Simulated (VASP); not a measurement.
# RhSe2 (Fm-3m) in VASP: notebook

RhSe2 is run at these levels: PBE+U; tasks: single point.

Program: VASP 6.6.1. These are calculated values, not measurements. Logs are shortened: lines on timing, memory, paths and dates and some standing lists are left out, and cuts for length are marked.

### Step 1. The cell of the first run

The structure is cubic, space group Fm-3m (No. 225). Conventional cell: a = 6.184 Å, b = 6.184 Å, c = 6.184 Å, α = 90.00°, β = 90.00°, γ = 90.00°. Within 3.5 Å of Rh (site symmetry m-3m) lie 8 Se at 2.68 Å. Se (site symmetry -43m) has 4 Rh at 2.68 Å and 6 Se at 3.09 Å within 3.5 Å.

### Step 2. Single point, PBE+U, collinear spin, zero start

Contents of INCAR:

```
  ALGO = Normal
  EDIFF = 1E-6
  ENCUT = 500
  GGA = PE
  GGA_COMPAT = F
  ISIF = 2
  ISMEAR = 0
  ISPIN = 2
  LASPH = T
  LCHARG = T
  LDAU = T
  LDAUJ = 0 0
  LDAUL = 2 -1
  LDAUPRINT = 1
  LDAUTYPE = 2
  LDAUU = 3 0
  LELF = T
  LMAXMIX = 4
  LORBIT = 11
  LREAL = F
  LVHAR = T
  LWAVE = F
  MAGMOM = 0 0 0
  NBANDS = 24
  NELM = 200
  PREC = Accurate
  SIGMA = 0.05
```

Contents of KPOINTS:

```
k-points
0
Gamma
  5 5 5
```

Contents of POSCAR:

```
RhSe2
1.0
    0.0000000000      3.0918218600      3.0918218600
    3.0918218600      0.0000000000      3.0918218600
    3.0918218600      3.0918218600      0.0000000000
Rh Se
1 2
Direct
    0.0000000000      0.0000000000      0.0000000000
    0.2500000000      0.2500000000      0.2500000000
    0.7500000000      0.7500000000      0.7500000000
```

Potentials or basis: VASP PAW PBE potentials, release 64 (Rh_pv, Se).

Run with:

```console
$ cat potpaw_PBE.64/Rh_pv/POTCAR potpaw_PBE.64/Se/POTCAR > POTCAR
$ mpirun -np 1 vasp_std > vasp.out
```

OUTCAR:

```text
EDIFF = 1E-6
   ENCUT = 500
   GGA = PE
   ISIF = 2
   ISMEAR = 0
   ISPIN = 2
   LASPH = T
   LORBIT = 11
   LREAL = F
   NELM = 200
   PREC = Accurate

 ion  position               nearest neighbor table
   1  0.000  0.000  0.000-   2 2.68   3 2.68   3 2.68   3 2.68   3 2.68   2 2.68   2 2.68   2 2.68

   2  0.250  0.250  0.250-   1 2.68   1 2.68   1 2.68   1 2.68
   3  0.750  0.750  0.750-   1 2.68   1 2.68   1 2.68   1 2.68

  LATTYP: Found a face centered cubic cell.
 ALAT       =     6.1836437200

  Lattice vectors:

 A1 = (   0.0000000000,   3.0918218600,   3.0918218600)
 A2 = (   3.0918218600,   0.0000000000,   3.0918218600)
 A3 = (   3.0918218600,   3.0918218600,   0.0000000000)

Analysis of symmetry for initial positions (statically):
=====================================================================
 Subroutine PRICEL returns:
 Original cell was already a primitive cell.

 Routine SETGRP: Setting up the symmetry group for a
 face centered cubic supercell.

 Subroutine GETGRP returns: Found 48 space group operations
 (whereof 48 operations were pure point group operations)
 out of a pool of 48 trial point group operations.

The static configuration has the point symmetry O_h .

Analysis of symmetry for dynamics (positions and initial velocities):
=====================================================================
 Subroutine PRICEL returns:
 Original cell was already a primitive cell.

 Routine SETGRP: Setting up the symmetry group for a
 face centered cubic supercell.

 Subroutine GETGRP returns: Found 48 space group operations
 (whereof 48 operations were pure point group operations)
 out of a pool of 48 trial point group operations.

The dynamic configuration has the point symmetry O_h .

Analysis of structural, dynamic, and magnetic symmetry:
=====================================================================
 Subroutine PRICEL returns:
 Original cell was already a primitive cell.

 Routine SETGRP: Setting up the symmetry group for a
 face centered cubic supercell.

 Subroutine GETGRP returns: Found 48 space group operations
 (whereof 48 operations were pure point group operations)
 out of a pool of 48 trial point group operations.

The overall configuration has the point symmetry O_h .

 Subroutine INISYM returns: Found 48 space group operations
 (whereof 48 operations are pure point group operations),
 and found     1 'primitive' translations

----------------------------------------------------------------------------------------

                                     Primitive cell

  volume of cell :      59.1117

  direct lattice vectors                    reciprocal lattice vectors
     0.000000000  3.091821860  3.091821860    -0.161716950  0.161716950  0.161716950
     3.091821860  0.000000000  3.091821860     0.161716950 -0.161716950  0.161716950
     3.091821860  3.091821860  0.000000000     0.161716950  0.161716950 -0.161716950

  length of vectors
     4.372496407  4.372496407  4.372496407     0.280101973  0.280101973  0.280101973

  position of ions in fractional coordinates (direct lattice)
     0.000000000  0.000000000  0.000000000
     0.250000000  0.250000000  0.250000000
     0.750000000  0.750000000  0.750000000

  ion indices of the primitive-cell ions
   primitive index   ion index
                 1           1
                 2           2
                 3           3

----------------------------------------------------------------------------------------

 KPOINTS: k-points

[... 62 lines left out ...]
   PSTRESS=    0.0 pullay stress
   NELECT =      27.0000    total number of electrons
   NUPDOWN=      -1.0000    fix difference up-down
   EMIN   =  10.00;   EMAX   =-10.00  energy-range for DOS
   EFERMI =   0.00;   METHOD = LEGACY
   ISMEAR =     0;   SIGMA  =   0.05  broadening in eV -4-tet -1-fermi 0-gaus
   EFERMI_NEDOS =   21; number of points for ismear=-14 and -15
   IALGO  =     38    algorithm
   IMIX   =      4    mixing-type and parameters
     AMIX     =   0.40;   BMIX     =  1.00
     AMIX_MAG =   1.60;   BMIX_MAG =  1.00
  volume/ion in A,a.u.               =      19.70       132.97
  Fermi-wavevector in a.u.,A,eV,Ry     =   1.260777  2.382523 21.627260  1.589559
  Thomas-Fermi vector in A             =   2.394270
   LORBIT       =     11    0 simple, 1 ext, 2 COOP (PROOUT), +10 PAW based schemes
 LDA+U is selected, type is set to LDAUTYPE =  2
   angular momentum for each species LDAUL =     2   -1
   U (eV)           for each species LDAUU =   3.0  0.0
   J (eV)           for each species LDAUJ =   0.0  0.0
   GGA     = PE    functional components
   LHFCALC =     F    Hartree Fock is set to
   AEXX    =    0.0000 exact exchange contribution
   IVDW    =     0    specifies the selected vdW correction
   LEPSILON=     F    determine dielectric tensor
   LRPA    =     F    only Hartree local field effects (RPA)
 spin polarized calculation
 Gauss-broadening in eV      SIGMA  =   0.05
  energy-cutoff  :      500.00
  volume of cell :       59.11
 maximum number of plane-waves:      1524
   NGX = 15   NGY = 15   NGZ = 15

atom =   1  type =  1  l = 2

 onsite density matrix

spin component  1

  0.6531 -0.0000  0.0000  0.0000  0.0000
 -0.0000  0.6531 -0.0000 -0.0000 -0.0000
  0.0000 -0.0000  0.8554 -0.0000  0.0000
  0.0000 -0.0000 -0.0000  0.6531 -0.0000
  0.0000 -0.0000  0.0000 -0.0000  0.8554

spin component  2

  0.6531 -0.0000  0.0000  0.0000  0.0000
 -0.0000  0.6531 -0.0000 -0.0000 -0.0000
  0.0000 -0.0000  0.8554 -0.0000  0.0000
  0.0000 -0.0000 -0.0000  0.6531 -0.0000
  0.0000 -0.0000  0.0000 -0.0000  0.8554

 occupancies and eigenvectors

  o =  0.6531  v =  0.0000  0.0000  0.0000  0.0000  0.0000  1.0000  0.0000  0.0000  0.0000  0.0000      0.0000  0.0000  0.0000  0.0000  0.0000  0.0000  0.0000  0.0000  0.0000  0.0000
  o =  0.6531  v =  0.0000  0.0000  0.0000  0.0000  0.0000  0.0000  0.6494 -0.0000 -0.7605  0.0000      0.0000  0.0000  0.0000  0.0000  0.0000  0.0000  0.0000  0.0000  0.0000  0.0000
  o =  0.6531  v =  0.0000  0.0000  0.0000  0.0000  0.0000  0.0000  0.7605 -0.0000  0.6494  0.0000      0.0000  0.0000  0.0000  0.0000  0.0000  0.0000  0.0000  0.0000  0.0000  0.0000
  o =  0.6531  v =  0.0000 -0.4143  0.0000 -0.9101  0.0000  0.0000  0.0000  0.0000  0.0000  0.0000      0.0000  0.0000  0.0000  0.0000  0.0000  0.0000  0.0000  0.0000  0.0000  0.0000
  o =  0.6531  v =  1.0000  0.0000  0.0000  0.0000  0.0000  0.0000  0.0000  0.0000  0.0000  0.0000      0.0000  0.0000  0.0000  0.0000  0.0000  0.0000  0.0000  0.0000  0.0000  0.0000
  o =  0.6531  v =  0.0000 -0.9101  0.0000  0.4143 -0.0000  0.0000  0.0000  0.0000  0.0000  0.0000      0.0000  0.0000  0.0000  0.0000  0.0000  0.0000  0.0000  0.0000  0.0000  0.0000
  o =  0.8554  v =  0.0000  0.0000  0.0000  0.0000  0.0000  0.0000 -0.0000 -0.9998  0.0000 -0.0187      0.0000  0.0000  0.0000  0.0000  0.0000  0.0000  0.0000  0.0000  0.0000  0.0000
  o =  0.8554  v =  0.0000  0.0000  0.0000  0.0000  0.0000  0.0000 -0.0000 -0.0187 -0.0000  0.9998      0.0000  0.0000  0.0000  0.0000  0.0000  0.0000  0.0000  0.0000  0.0000  0.0000
  o =  0.8554  v =  0.0000  0.0000  1.0000  0.0000 -0.0010  0.0000  0.0000  0.0000  0.0000  0.0000      0.0000  0.0000  0.0000  0.0000  0.0000  0.0000  0.0000  0.0000  0.0000  0.0000
  o =  0.8554  v =  0.0000 -0.0000  0.0010  0.0000  1.0000  0.0000  0.0000  0.0000  0.0000  0.0000      0.0000  0.0000  0.0000  0.0000  0.0000  0.0000  0.0000  0.0000  0.0000  0.0000

 number of electron      26.9999992 magnetization       0.0001756

 Free energy of the ion-electron system (eV)
  ---------------------------------------------------
  ext. energy  EPLUGINS =         0.00000000
  ---------------------------------------------------
  free energy    TOTEN  =       -12.03390666 eV

  energy without entropy =      -12.02979241  energy(sigma->0) =      -12.03184953

 E-fermi :   6.4754     XC(G=0): -10.8059

 val. band max:        6.4492622809   @ k =  -0.4000   0.4000   0.2000
 cond. band min:       6.6685675304   @ k =   0.2000   0.0000   0.0000
 fundamental gap:      0.2193052495
 Fermi energy:         6.4754173666

 spin component 1

 k-point     1 :       0.0000    0.0000    0.0000
  band No.  band energies     occupation
      1     -39.5055      1.00000
      2     -39.5055      1.00000
      3     -39.5055      1.00000
      4      -9.0859      1.00000
      5      -5.0964      1.00000
      6       0.6472      1.00000
[... 259 lines left out ...]
     23      18.4503      0.00000
     24      19.1721      0.00000
 Fermi energy:         6.4754173666

 spin component 2

 k-point     1 :       0.0000    0.0000    0.0000
  band No.  band energies     occupation
      1     -39.5054      1.00000
      2     -39.5054      1.00000
      3     -39.5054      1.00000
      4      -9.0858      1.00000
      5      -5.0964      1.00000
      6       0.6473      1.00000
[... 259 lines left out ...]
     23      18.4503      0.00000
     24      19.1721      0.00000

------------------------ aborting loop because EDIFF is reached ----------------------------------------

  FORCE on cell =-STRESS in cart. coord.  units (eV):
  Direction    XX          YY          ZZ          XY          YZ          ZX
  --------------------------------------------------------------------------------------
  -------------------------------------------------------------------------------------
  Total       -1.1215313     -1.1215313     -1.1215313      0.0000000      0.0000000      0.0000000
  in kB      -30.3982501    -30.3982501    -30.3982501      0.0000000      0.0000000      0.0000000
  external PRESSURE =     -30.3982501 kB  Pullay stress =       0.0000000 kB

 VOLUME and BASIS-vectors are now :
 -----------------------------------------------------------------------------
  energy-cutoff  :      500.00
  volume of cell :       59.11
      direct lattice vectors                 reciprocal lattice vectors
     0.000000000  3.091821860  3.091821860    -0.161716950  0.161716950  0.161716950
     3.091821860  0.000000000  3.091821860     0.161716950 -0.161716950  0.161716950
     3.091821860  3.091821860  0.000000000     0.161716950  0.161716950 -0.161716950

 POSITION                                       TOTAL-FORCE (eV/Angst)
 -----------------------------------------------------------------------------------
      0.00000      0.00000      0.00000        -0.000000     -0.000000     -0.000000
      1.54591      1.54591      1.54591        -0.000000     -0.000000     -0.000000
      4.63773      4.63773      4.63773         0.000000      0.000000      0.000000
 -----------------------------------------------------------------------------------
    total drift:                                0.000000     -0.000000      0.000000

  FREE ENERGIE OF THE ION-ELECTRON SYSTEM (eV)
  ---------------------------------------------------
  free  energy   TOTEN  =       -12.0339066578 eV

  energy  without entropy=      -12.0297924093  energy(sigma->0) =      -12.03184953

 total charge

# of ion       s       p       d       tot
------------------------------------------
    1        0.271   6.212   7.291  13.775
    2        1.530   2.104   0.061   3.695
    3        1.530   2.104   0.061   3.695
--------------------------------------------------
tot          3.331  10.420   7.413  21.164

 magnetization (x)

# of ion       s       p       d       tot
------------------------------------------
    1       -0.000   0.000   0.000   0.000
    2        0.000   0.000   0.000   0.000
    3        0.000   0.000   0.000   0.000
--------------------------------------------------
tot          0.000   0.000   0.000   0.000
```

Run time: 26 s. Hardware: 1 thread of Intel Xeon 8481C, shared host; peak memory 0.2 GiB.

What came out:

```yaml
Free_energy: -12.0339 eV
Pressure: -3.0 GPa
Net_moment: 0.00 μB per cell
Valence_electrons_inside_the_program's_atomic_spheres: Rh 13.78; Se 3.69
```

Levels at points of the mesh, in eV from the Fermi level:
Spin up:
| k point | band 10 | band 11 | band 12 | band 13 | band 14 | band 15 | band 16 | band 17 |
| --- | --- | --- | --- | --- | --- | --- | --- | --- |
| (0.00, 0.00, 0.00) | -2.93 | -0.50 | -0.50 | -0.50 | 1.05 | 1.05 | 1.05 | 4.28 |
Spin down:
| k point | band 9 | band 10 | band 11 | band 12 | band 13 | band 14 | band 15 | band 16 | band 17 | band 18 |
| --- | --- | --- | --- | --- | --- | --- | --- | --- | --- | --- |
| (0.00, 0.00, 0.00) | -2.93 | -2.93 | -0.50 | -0.50 | -0.50 | 1.05 | 1.05 | 1.05 | 4.28 | 4.28 |

Eigenvalues of the final occupation matrices:
| site | spin | trace | eigenvalues |
| --- | --- | --- | --- |
| site 1 d | 1 | 3.67 | 0.65 0.65 0.65 0.86 0.86 |
| site 1 d | 2 | 3.67 | 0.65 0.65 0.65 0.86 0.86 |

Caveat: the cell stands under tension; no moment was typed at the start, so none could form.

### Step 3. Single point, PBE+U, collinear spin, ferromagnetic start

Contents of INCAR:

```
SYSTEM = RhSe2
PREC = Accurate
ENCUT = 500
EDIFF = 1E-6
ISMEAR = 0
SIGMA = 0.05
LREAL = .FALSE.
LASPH = .TRUE.
NELM = 200
ALGO = Normal
ISIF = 2
LWAVE = .FALSE.
LCHARG = .FALSE.
ISPIN = 2
MAGMOM = 5 0 0
LORBIT = 11
LMAXMIX = 4
LDAU = .TRUE.
LDAUTYPE = 2
LDAUL = 2 -1
LDAUU = 3 0
LDAUJ = 0 0
LDAUPRINT = 1
GGA = PE
NBANDS = 24
GGA_COMPAT = .FALSE.
```

Contents of KPOINTS:

```
regular mesh
0
G
  5 5 5
  0 0 0
```

POSCAR is that of step 2.

Potentials or basis: VASP PAW PBE potentials, release 64 (Rh_pv, Se).

Run with:

```console
$ cat potpaw_PBE.64/Rh_pv/POTCAR potpaw_PBE.64/Se/POTCAR > POTCAR
$ mpirun -np 1 vasp_std > vasp.out
```

It took 28 s on 1 thread of Intel Xeon (Emerald Rapids), shared host; peak memory 0.2 GiB.

The run converged. Its results:

```yaml
Free_energy: -12.0341 eV
Pressure: -3.0 GPa
Net_moment: -0.08 μB per cell
Site_moments: Rh -0.07; Se -0.00 μB
Valence_electrons_inside_the_program's_atomic_spheres: Rh 13.78; Se 3.69
```

Levels at points of the mesh, in eV from the Fermi level:
Spin up:
```csv
k point,band 11,band 12,band 13,band 14,band 15,band 16
"(0.00, 0.00, 0.00)",-0.51,-0.51,-0.51,1.08,1.08,1.08
```
Spin down:
```tsv
k point	band 11	band 12	band 13	band 14	band 15	band 16
(0.00, 0.00, 0.00)	-0.52	-0.52	-0.52	1.00	1.00	1.00
```

Eigenvalues of the final occupation matrices:
```
    site  spin  trace               eigenvalues
site 1 d     1   3.64  0.64 0.64 0.64 0.85 0.85
site 1 d     2   3.70  0.66 0.66 0.66 0.86 0.86
```

Caveat: the cell stands under tension.
